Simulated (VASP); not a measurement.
Calculation: LDA (Ceperley-Alder, Perdew-Zunger), VASP's LDA PAW potentials (set 64) (plane waves; VASP 6.6.1).

The input files of a VASP run:

### KPOINTS
```
Regular mesh
0
G
  9 9 9
0 0 0
```

### POSCAR
```
BaAl4
1
   -2.2816450000     2.2816450000     5.6775400000
    2.2816450000    -2.2816450000     5.6775400000
    2.2816450000     2.2816450000    -5.6775400000
Ba Al
1 4
Direct
  0.0000000000   0.0000000000   0.0000000000
  0.2500000000   0.7500000000   0.5000000000
  0.7500000000   0.2500000000   0.5000000000
  0.3800600000   0.3800600000   0.0000000000
  0.6199400000   0.6199400000   0.0000000000
```

INCAR:
```
! general
SYSTEM  = BaAl4
PREC    = Accurate
ENCUT   = 300
LREAL   = .FALSE.
LASPH   = .TRUE.

! electronic loop
EDIFF   = 1E-6
NELM    = 100
ALGO    = Normal
LMAXMIX = 4

! smearing
ISMEAR  = -1
SIGMA   = 0.1

! ions
ISIF    = 2

! output
LWAVE   = .FALSE.
LCHARG  = .FALSE.
```

POTCAR, in this order: Ba_sv Al (LDA.64 set). Program: vasp_std.

Task: What will the output report for the number of irreducible k-points (NKPTS), largest plane-wave count, number of space-group operations, FFT grid (NGX, NGY, NGZ)?

Result: 
```yaml
number of irreducible k-points (NKPTS): 75
largest_plane_wave_count: 1418
number_of_space_group_operations: 16
FFT grid (NGX, NGY, NGZ): 40 × 40 × 40
```

The structure comes from a computed database's BaAl4 entry; how it stands against other phases isn't given here. The cell was not relaxed at this level. The run is one of a series of settings (GGA removed, POTCAR Ba_sv Al (LDA.64 set) against the base run), some of them coarse on purpose.
